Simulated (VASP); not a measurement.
A convergence study with VASP on PtAl$_{2}$ (fluorite): a few settings are varied, all else stays as given below, so the limit is that of these other settings. The cell's lengths are 1 % over those of the tabulated start and one atom is moved, so it is off equilibrium.

```
Al2Pt
1.0
    0.00000     2.98455     2.98455
    2.98455     0.00000     2.98455
    2.98455     2.98455     0.00000
Al Pt
2 1
Direct
  0.25000   0.25000   0.25000
  0.75000   0.75000   0.75000
  0.98985   0.01015   0.01015
```

These are PBE GGA, VASP's PBE PAW potentials (set 64) (plane waves; VASP) values and carry that method's errors. The last row used: LREAL = Auto, 600 eV cut-off, 8×8×8 Γ-centred mesh, first-order Methfessel-Paxton smearing of 0.10 eV, potentials Al Pt.

| setting | E (eV/atom) | pressure (GPa) | largest force (eV/Å) | plane waves |
|---|---|---|---|---|
| ENCUT = 300, LREAL = .FALSE., PREC = Normal | -5.4073 | -1.64 | 0.462 | 638 |
| ENCUT = 400, LREAL = .FALSE., PREC = Normal | -5.4068 | -1.45 | 0.461 | 982 |
| ENCUT = 500, LREAL = .FALSE., PREC = Normal | -5.4070 | -1.44 | 0.461 | 1365 |
| ENCUT = 600, LREAL = .FALSE., PREC = Normal | -5.4070 | -1.42 | 0.460 | 1807 |
| ENCUT = 300, LREAL = .FALSE., PREC = Accurate | -5.4073 | -1.64 | 0.463 | 638 |
| ENCUT = 400, LREAL = .FALSE., PREC = Accurate | -5.4068 | -1.45 | 0.461 | 982 |
| ENCUT = 500, LREAL = .FALSE., PREC = Accurate | -5.4070 | -1.44 | 0.461 | 1365 |
| ENCUT = 600, LREAL = .FALSE., PREC = Accurate | -5.4070 | -1.42 | 0.460 | 1807 |
| ENCUT = 300, LREAL = Auto, PREC = Normal | -5.4084 | -1.57 | 0.477 | 638 |
| ENCUT = 400, LREAL = Auto, PREC = Normal | -5.4074 | -1.46 | 0.463 | 982 |
| ENCUT = 500, LREAL = Auto, PREC = Normal | -5.4072 | -1.60 | 0.464 | 1365 |
| ENCUT = 600, LREAL = Auto, PREC = Normal | -5.4070 | -1.53 | 0.459 | 1807 |
| ENCUT = 300, LREAL = Auto, PREC = Accurate | -5.4076 | -1.62 | 0.463 | 638 |
| ENCUT = 400, LREAL = Auto, PREC = Accurate | -5.4071 | -1.45 | 0.462 | 982 |
| ENCUT = 500, LREAL = Auto, PREC = Accurate | -5.4073 | -1.49 | 0.461 | 1365 |
| ENCUT = 600, LREAL = Auto, PREC = Accurate | -5.4074 | -1.36 | 0.465 | 1807 |

Left out are rungs that failed or repeat a setting and relaxations that didn't move; long series are thinned to 24 rows.

The compound is PtAl2 in the fluorite structure. The cell was not relaxed at this level, it is distorted from the ideal structure.
